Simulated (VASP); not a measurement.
KTaO₃ (cubic perovskite) is relaxed at rising pressure, each step from the one before. Symmetry mostly holds the structure type, and other phases were not tried. The k-mesh is the same at all pressures shown.

Consider the following.

```cif
data_KO3Ta
_chemical_formula_sum 'K1 Ta1 O3'
_space_group_name_H-M_alt 'P 1'
_space_group_IT_number 1
_cell_length_a 3.99000
_cell_length_b 3.99000
_cell_length_c 3.99000
_cell_angle_alpha 90.000
_cell_angle_beta 90.000
_cell_angle_gamma 90.000
loop_
_space_group_symop_operation_xyz
  'x, y, z'
loop_
_atom_site_label
_atom_site_type_symbol
_atom_site_fract_x
_atom_site_fract_y
_atom_site_fract_z
_atom_site_occupancy
K1 K 0.00000 0.00000 0.00000 1
Ta1 Ta 0.50000 0.50000 0.50000 1
O1 O 0.50000 0.00000 0.50000 1
O2 O 0.00000 0.50000 0.50000 1
O3 O 0.50000 0.50000 0.00000 1
```

All values below come from PBEsol GGA, VASP's PBE PAW potentials (set 64) (plane waves; VASP 6.6.1). Settings: 620 eV cut-off, 6×6×6 Γ-centred mesh, Gaussian smearing of 0.050 eV, potentials K_sv Ta_pv O.

Unless said otherwise, spin-orbit coupling is left out, though it shifts the bands of the heavy elements here.

```json
[
 {"P (GPa)": "0", "V (Å³/atom)": "12.70", "H − H(0) (eV/atom)": "0.000", "space group": "Pm-3m", "gap on the mesh (eV)": "2.08", "k-mesh": "6×6×6"},
 {"P (GPa)": "5", "V (Å³/atom)": "12.40", "H − H(0) (eV/atom)": "0.392", "space group": "Pm-3m", "gap on the mesh (eV)": "2.13", "k-mesh": "6×6×6"},
 {"P (GPa)": "10", "V (Å³/atom)": "12.15", "H − H(0) (eV/atom)": "0.776", "space group": "Pm-3m", "gap on the mesh (eV)": "2.17", "k-mesh": "6×6×6"},
 {"P (GPa)": "20", "V (Å³/atom)": "11.71", "H − H(0) (eV/atom)": "1.520", "space group": "Pm-3m", "gap on the mesh (eV)": "2.24", "k-mesh": "6×6×6"},
 {"P (GPa)": "30", "V (Å³/atom)": "11.33", "H − H(0) (eV/atom)": "2.240", "space group": "Pm-3m", "gap on the mesh (eV)": "2.30", "k-mesh": "6×6×6"},
 {"P (GPa)": "45", "V (Å³/atom)": "10.87", "H − H(0) (eV/atom)": "3.279", "space group": "Pm-3m", "gap on the mesh (eV)": "2.37", "k-mesh": "6×6×6"}
]
```

Pressures at which the relaxation failed are left out.

The compound is KTaO3 in the cubic perovskite structure. The cell listed above is the starting one, and the volumes in the table are relaxed at each pressure.
